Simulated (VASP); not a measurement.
# BaHf (Pm-3m) in VASP: notebook

BaHf is run at these levels: PBEsol; tasks: single point, relaxation of cell and atoms.

Everything below comes from runs of VASP 6.6.1. Logs are shortened: lines on timing, memory, paths and dates and some standing lists are left out, and cuts for length are marked.

### Step 1. The cell of the first run

It takes space group Pm-3m (No. 221, cubic). The conventional cell has a = 3.912 Å, b = 3.912 Å, c = 3.912 Å, α = 90.00°, β = 90.00°, γ = 90.00°. Within 4.5 Å of Ba (site symmetry m-3m) lie 8 Hf at 3.39 Å and 6 Ba at 3.91 Å. Hf (site symmetry m-3m) has 8 Ba at 3.39 Å and 6 Hf at 3.91 Å within 4.5 Å.

### Step 2. Single point, PBEsol

The input, INCAR:

```
SYSTEM = BaHf
PREC = Accurate ; ENCUT = 520
EDIFF = 1E-6 ; ISMEAR = 1
SIGMA = 0.15 ; LREAL = .False.
LASPH = .True. ; NELM = 80
ALGO = Fast ; ISIF = 2
LWAVE = .False. ; LCHARG = .False.
GGA = PS ; NBANDS = 17
```

The input, KPOINTS:

```
regular mesh
0
Gamma
  12 12 12
  0 0 0
```

The input, POSCAR:

```
BaHf
1.0
    3.9123595111      0.0000000000      0.0000000000
    0.0000000000      3.9123595111      0.0000000000
    0.0000000000      0.0000000000      3.9123595111
Ba Hf
1 1
Direct
    0.0000000000      0.0000000000      0.0000000000
    0.5000000000      0.5000000000      0.5000000000
```

Potentials or basis: VASP PAW PBE potentials, release 64 (Ba_sv, Hf_pv).

Started as:

```
$ cat potpaw_PBE.64/Ba_sv/POTCAR potpaw_PBE.64/Hf_pv/POTCAR > POTCAR
$ mpirun -np 1 vasp_std > vasp.out
```

OUTCAR:

```text
SYSTEM = BaHf
   PREC = Accurate
   ENCUT = 520
   EDIFF = 1E-6
   ISMEAR = 1
   LREAL = .False.
   LASPH = .True.
   NELM = 80
   ISIF = 2
   GGA = PS

 ion  position               nearest neighbor table
   1  0.000  0.000  0.000-   2 3.39   2 3.39   2 3.39   2 3.39   2 3.39   2 3.39   2 3.39   2 3.39

   2  0.500  0.500  0.500-   1 3.39   1 3.39   1 3.39   1 3.39   1 3.39   1 3.39   1 3.39   1 3.39

  LATTYP: Found a simple cubic cell.
 ALAT       =     3.9123595111

  Lattice vectors:

 A1 = (   3.9123595111,   0.0000000000,   0.0000000000)
 A2 = (   0.0000000000,   3.9123595111,   0.0000000000)
 A3 = (   0.0000000000,   0.0000000000,   3.9123595111)

Analysis of symmetry for initial positions (statically):
=====================================================================
 Subroutine PRICEL returns:
 Original cell was already a primitive cell.

 Routine SETGRP: Setting up the symmetry group for a
 simple cubic supercell.

 Subroutine GETGRP returns: Found 48 space group operations
 (whereof 48 operations were pure point group operations)
 out of a pool of 48 trial point group operations.

The static configuration has the point symmetry O_h .

Analysis of symmetry for dynamics (positions and initial velocities):
=====================================================================
 Subroutine PRICEL returns:
 Original cell was already a primitive cell.

 Routine SETGRP: Setting up the symmetry group for a
 simple cubic supercell.

 Subroutine GETGRP returns: Found 48 space group operations
 (whereof 48 operations were pure point group operations)
 out of a pool of 48 trial point group operations.

The dynamic configuration has the point symmetry O_h .

 Subroutine INISYM returns: Found 48 space group operations
 (whereof 48 operations are pure point group operations),
 and found     1 'primitive' translations

----------------------------------------------------------------------------------------

                                     Primitive cell

  volume of cell :      59.8848

  direct lattice vectors                    reciprocal lattice vectors
     3.912359511  0.000000000  0.000000000     0.255600232  0.000000000  0.000000000
     0.000000000  3.912359511  0.000000000     0.000000000  0.255600232  0.000000000
     0.000000000  0.000000000  3.912359511     0.000000000  0.000000000  0.255600232

  length of vectors
     3.912359511  3.912359511  3.912359511     0.255600232  0.255600232  0.255600232

  position of ions in fractional coordinates (direct lattice)
     0.000000000  0.000000000  0.000000000
     0.500000000  0.500000000  0.500000000

  ion indices of the primitive-cell ions
   primitive index   ion index
                 1           1
                 2           2

----------------------------------------------------------------------------------------

 KPOINTS: regular mesh

Automatic generation of k-mesh.
 Grid dimensions read from file:
 generate k-points for:   12   12   12

 Generating k-lattice:

  Cartesian coordinates                     Fractional coordinates (reciprocal lattice)
     0.021300019  0.000000000  0.000000000     0.083333333  0.000000000  0.000000000
     0.000000000  0.021300019  0.000000000     0.000000000  0.083333333  0.000000000
     0.000000000  0.000000000  0.021300019     0.000000000  0.000000000  0.083333333

  Length of vectors
     0.021300019  0.021300019  0.021300019

  Shift w.r.t. Gamma in fractional coordinates (k-lattice)
     0.000000000  0.000000000  0.000000000

 Subroutine IBZKPT returns following result:
 ===========================================

 Found     84 irreducible k-points:

 Following reciprocal coordinates:
            Coordinates               Weight
  0.000000  0.000000  0.000000      1.000000
  0.083333  0.000000  0.000000      6.000000
  0.166667  0.000000  0.000000      6.000000
  0.250000  0.000000  0.000000      6.000000
  0.333333  0.000000  0.000000      6.000000
  0.416667  0.000000  0.000000      6.000000
[... 16 lines left out ...]
  0.333333  0.333333  0.000000     12.000000
  0.416667  0.333333  0.000000     24.000000
 [... further k-points ...]
   k-points           NKPTS =     84   k-points in BZ     NKDIM =     84   number of bands    NBANDS=     17
   number of dos      NEDOS =    301   number of ions     NIONS =      2
   total plane-waves  NPLWV =  27000
   dimension x,y,z NGX =    30 NGY =   30 NGZ =   30
   dimension x,y,z NGXF=    60 NGYF=   60 NGZF=   60
   ions per type =               1   1
   NGX,Y,Z   is equivalent  to a cutoff of  12.75, 12.75, 12.75 a.u.
   NGXF,Y,Z  is equivalent  to a cutoff of  25.50, 25.50, 25.50 a.u.
 SYSTEM =  BaHf
   PREC   = accura    normal or accurate (medium, high low for compatibility)
   ISTART =      0    job   : 0-new  1-cont  2-samecut
   ICHARG =      2    charge: 1-file 2-atom 10-const
   ISPIN  =      1    spin polarized calculation?
   LNONCOLLINEAR =      F non collinear calculations
   LSORBIT =      F    spin-orbit coupling
   LASPH  =      T    aspherical Exc in radial PAW
   ENCUT  =  520.0 eV  38.22 Ry    6.18 a.u.   7.27  7.27  7.27*2*pi/ulx,y,z
   NELM   =     80;   NELMIN=  2; NELMDL= -5     # of ELM steps
   EDIFF  = 0.1E-05   stopping-criterion for ELM
   LREAL  =      F    real-space projection
   EDIFFG = 0.1E-04   stopping-criterion for IOM
   NSW    =      0    number of steps for IOM
   IBRION =     -1    ionic relax: 0-MD 1-quasi-New 2-CG
   NFREE  =      0    steps in history (QN), initial steepest desc. (CG)
   ISIF   =      2    stress and relaxation
   ISYM   =      2    0-nonsym 1-usesym 2-fastsym
   POTIM  = 0.5000    time-step for ionic-motion
   TEBEG  =    0.0;   TEEND  =   0.0 temperature during run
   PSTRESS=    0.0 pullay stress
   NELECT =      20.0000    total number of electrons
   NUPDOWN=      -1.0000    fix difference up-down
   EMIN   =  10.00;   EMAX   =-10.00  energy-range for DOS
   EFERMI =   0.00;   METHOD = LEGACY
   ISMEAR =     1;   SIGMA  =   0.15  broadening in eV -4-tet -1-fermi 0-gaus
   EFERMI_NEDOS =   21; number of points for ismear=-14 and -15
   IALGO  =     68    algorithm
   IMIX   =      4    mixing-type and parameters
     AMIX     =   0.40;   BMIX     =  1.00
     AMIX_MAG =   1.60;   BMIX_MAG =  1.00
  volume/ion in A,a.u.               =      29.94       202.06
  Fermi-wavevector in a.u.,A,eV,Ry     =   1.135828  2.146405 17.552961  1.290106
  Thomas-Fermi vector in A             =   2.272533
   LORBIT       =      0    0 simple, 1 ext, 2 COOP (PROOUT), +10 PAW based schemes
   GGA     = PS    functional components
   LHFCALC =     F    Hartree Fock is set to
   AEXX    =    0.0000 exact exchange contribution
   IVDW    =     0    specifies the selected vdW correction
   LEPSILON=     F    determine dielectric tensor
   LRPA    =     F    only Hartree local field effects (RPA)
 non-spin polarized calculation
 RMM-DIIS sequential band-by-band and
 Methfessel and Paxton  Order N= 1 SIGMA  =   0.15
  energy-cutoff  :      520.00
  volume of cell :       59.88
 maximum number of plane-waves:      1640
 NGX is ok and might be reduce to    30
   NGX = 15   NGY = 15   NGZ = 15

 number of electron      20.0000002 magnetization

 Free energy of the ion-electron system (eV)
  ---------------------------------------------------
  ext. energy  EPLUGINS =         0.00000000
  ---------------------------------------------------
  free energy    TOTEN  =       -10.61926534 eV

  energy without entropy =      -10.61813538  energy(sigma->0) =      -10.61888869

 E-fermi :   3.7284     XC(G=0): -10.2330

 val. band max:        3.7189035225   @ k =   0.5000   0.3333   0.0833
 cond. band min:       3.7318813168   @ k =   0.4167   0.3333   0.0833
 fundamental gap:      0.0129777942
 Fermi energy:         3.7283595212

 k-point     1 :       0.0000    0.0000    0.0000
  band No.  band energies     occupation
      1     -27.5586      2.00000
      2     -27.5586      2.00000
      3     -27.5586      2.00000
      4     -23.4976      2.00000
      5      -8.4609      2.00000
      6      -8.4609      2.00000
[... 9 lines left out ...]
     16      10.9005      0.00000
     17      10.9009      0.00000

 k-point     2 :       0.0833    0.0000    0.0000
  band No.  band energies     occupation
      1     -27.5626      2.00000
      2     -27.5583      2.00000
      3     -27.5583      2.00000
      4     -23.4903      2.00000
      5      -8.5472      2.00000
      6      -8.4582      2.00000
[... 9 lines left out ...]
     16       9.9667      0.00000
     17       9.9785      0.00000

 k-point     3 :       0.1667    0.0000    0.0000
  band No.  band energies     occupation
      1     -27.5736      2.00000
      2     -27.5574      2.00000
      3     -27.5574      2.00000
      4     -23.4702      2.00000
      5      -8.7708      2.00000
      6      -8.4507      2.00000
[... 9 lines left out ...]
     16       8.9053      0.00000
     17       8.9151      0.00000

 k-point     4 :       0.2500    0.0000    0.0000
  band No.  band energies     occupation
      1     -27.5884      2.00000
      2     -27.5562      2.00000
      3     -27.5562      2.00000
      4     -23.4428      2.00000
      5      -9.0525      2.00000
      6      -8.4405      2.00000
[... 9 lines left out ...]
     16       7.9805      0.00000
     17       8.0653      0.00000
[... 343 lines left out ...]
      1     -27.6095      2.00000
      2     -27.5776      2.00000
      3     -27.5518      2.00000
      4     -23.3635      2.00000
      5      -9.4020      2.00000
      6      -8.8544      2.00000
[... 9 lines left out ...]
     16       7.9670      0.00000
     17       8.9931      0.00000

 k-point    23 :       0.3333    0.3333    0.0000
  band No.  band energies     occupation
      1     -27.5952      2.00000
      2     -27.5906      2.00000
      3     -27.5518      2.00000
      4     -23.3676      2.00000
      5      -9.1705      2.00000
      6      -9.0683      2.00000
[... 9 lines left out ...]
     16       8.1853      0.00000
     17       9.0697      0.00000

 k-point    24 :       0.4167    0.3333    0.0000
  band No.  band energies     occupation
      1     -27.6022      2.00000
      2     -27.5902      2.00000
      3     -27.5510      2.00000
      4     -23.3558      2.00000
      5      -9.2736      2.00000
      6      -9.0668      2.00000
[... 9 lines left out ...]
     16       8.0261      0.00000
     17      10.6056      0.00000

 [... further k-points ...]

------------------------ aborting loop because EDIFF is reached ----------------------------------------

  FORCE on cell =-STRESS in cart. coord.  units (eV):
  Direction    XX          YY          ZZ          XY          YZ          ZX
  --------------------------------------------------------------------------------------
  -------------------------------------------------------------------------------------
  Total        0.2486794      0.2486794      0.2486794     -0.0000000     -0.0000000      0.0000000
  in kB        6.6532532      6.6532532      6.6532532     -0.0000000     -0.0000000      0.0000000
  external PRESSURE =       6.6532532 kB  Pullay stress =       0.0000000 kB

 VOLUME and BASIS-vectors are now :
 -----------------------------------------------------------------------------
  energy-cutoff  :      520.00
  volume of cell :       59.88
      direct lattice vectors                 reciprocal lattice vectors
     3.912359511  0.000000000  0.000000000     0.255600232  0.000000000  0.000000000
     0.000000000  3.912359511  0.000000000     0.000000000  0.255600232  0.000000000
     0.000000000  0.000000000  3.912359511     0.000000000  0.000000000  0.255600232

 POSITION                                       TOTAL-FORCE (eV/Angst)
 -----------------------------------------------------------------------------------
      0.00000      0.00000      0.00000         0.000000      0.000000      0.000000
      1.95618      1.95618      1.95618         0.000000      0.000000      0.000000
 -----------------------------------------------------------------------------------
    total drift:                                0.000000      0.000000      0.000000

  FREE ENERGIE OF THE ION-ELECTRON SYSTEM (eV)
  ---------------------------------------------------
  free  energy   TOTEN  =       -10.6192653421 eV

  energy  without entropy=      -10.6181353785  energy(sigma->0) =      -10.61888869
```

It took 68 s on 1 thread of Intel Xeon Platinum 8375C at 2.90GHz (Ice Lake), shared host; peak memory 0.23 GiB.

Results:

```yaml
Free_energy: -10.6193 eV
Pressure: 0.7 GPa
Band_gap_on_the_k_mesh: zero (bands 10 and 11 overlap by 0.52 eV)
```

Levels at points of the mesh, in eV from the Fermi level:
| k point | band 6 | band 7 | band 8 | band 9 | band 10 | band 11 | band 12 | band 13 | band 14 | band 15 |
| --- | --- | --- | --- | --- | --- | --- | --- | --- | --- | --- |
| (0.00, 0.00, 0.00) | -12.19 | -12.19 | -4.52 | -1.93 | -1.93 | 1.39 | 1.39 | 1.39 | 4.40 | 4.40 |
| (0.50, 0.00, 0.00) | -12.15 | -12.15 | -1.31 | -1.04 | -0.49 | 1.12 | 1.52 | 1.52 | 2.08 | 2.76 |
| (0.50, 0.50, 0.00) | -12.97 | -12.01 | -3.15 | -1.36 | -0.16 | -0.16 | 2.61 | 2.75 | 2.75 | 3.16 |
| (0.50, 0.50, 0.50) | -12.94 | -12.94 | -0.44 | -0.44 | -0.44 | 1.07 | 1.07 | 1.07 | 2.37 | 3.26 |

Caveat: the PAW data sets were made with another functional, which shifts forces and pressure a little; spin-orbit coupling is left out, which moves the levels of the heavy elements.

### Step 3. Relaxation of cell and atoms, PBEsol

The input, INCAR:

```
SYSTEM = BaHf
  PREC = Accurate
  ENCUT = 600
  EDIFF = 1E-6
  ISMEAR = 1
  SIGMA = 0.15
  LREAL = .False.
  LASPH = .True.
  NELM = 100
  ALGO = Fast
  ISIF = 3
  LWAVE = .False.
  LCHARG = .False.
  GGA = PS
  IBRION = 2
  NSW = 80
  EDIFFG = -0.001
```

KPOINTS is that of step 2.

The input, POSCAR:

```
BaHf
1.0
    3.9137280340      0.0000000000      0.0000000000
    0.0000000000      3.9137280340      0.0000000000
    0.0000000000      0.0000000000      3.9137280340
Ba Hf
1 1
Direct
    0.0000000000      0.0000000000      0.0000000000
    0.5000000000      0.5000000000      0.5000000000
```

Potentials or basis: VASP PAW PBE potentials, release 64 (Ba_sv, Hf_pv).

Started as:

```
$ cat potpaw_PBE.64/Ba_sv/POTCAR potpaw_PBE.64/Hf_pv/POTCAR > POTCAR
$ mpirun -np 1 vasp_std > vasp.out
```

Wall time 99 s (1 thread of Intel Xeon Platinum 8375C at 2.90GHz (Ice Lake), shared host); peak memory 0.26 GiB.

It converged, with:

```yaml
Free_energy: -10.6217 eV
Relaxed_volume: 30.51 Å³/atom
Relaxed_cell: a = 3.937 Å, b = 3.937 Å, c = 3.937 Å, α = 90.00°, β = 90.00°, γ = 90.00°
Space_group_after_relaxing_to_0.1_Å: Pm-3m (No. 221)
Energy_gained_by_relaxing: 1.1 meV/atom
Ionic_steps: 3
Pressure_after_relaxing: 0.0 GPa
Band_gap_on_the_k_mesh: zero (bands 10 and 11 overlap by 0.48 eV)
```

The path:
| step | energy change (eV) | largest force (eV/Å) | pressure (GPa) | volume (Å³) |
| --- | --- | --- | --- | --- |
| 1 | 0.0000 | 0.0000 | 0.68 | 59.95 |
| 2 | -0.0021 | 0.0000 | -0.01 | 61.05 |
| 3 | -0.0021 | 0.0000 | 0.00 | 61.03 |

Final structure:
```yaml
crystal:
  lattice:
    - [3.93705, 0.00000, 0.00000]
    - [0.00000, 3.93705, 0.00000]
    - [0.00000, 0.00000, 3.93705]
  atoms:
    - { symbol: Ba, position: [0.00000, 0.00000, 0.00000] }
    - { symbol: Hf, position: [0.50000, 0.50000, 0.50000] }
```

Levels at points of the mesh, in eV from the Fermi level:
```tsv
k point	band 7	band 8	band 9	band 10	band 11	band 12	band 13	band 14
(0.00, 0.00, 0.00)	-12.21	-4.53	-1.88	-1.88	1.36	1.36	1.36	4.34
(0.50, 0.00, 0.00)	-12.17	-1.38	-1.07	-0.47	1.14	1.47	1.47	2.03
(0.50, 0.50, 0.00)	-12.04	-3.12	-1.34	-0.15	-0.15	2.53	2.64	2.64
(0.50, 0.50, 0.50)	-12.93	-0.43	-0.43	-0.43	1.01	1.01	1.01	2.25
```

Caveat: the PAW data sets were made with another functional, which shifts forces and pressure a little; spin-orbit coupling is left out, which moves the levels of the heavy elements.
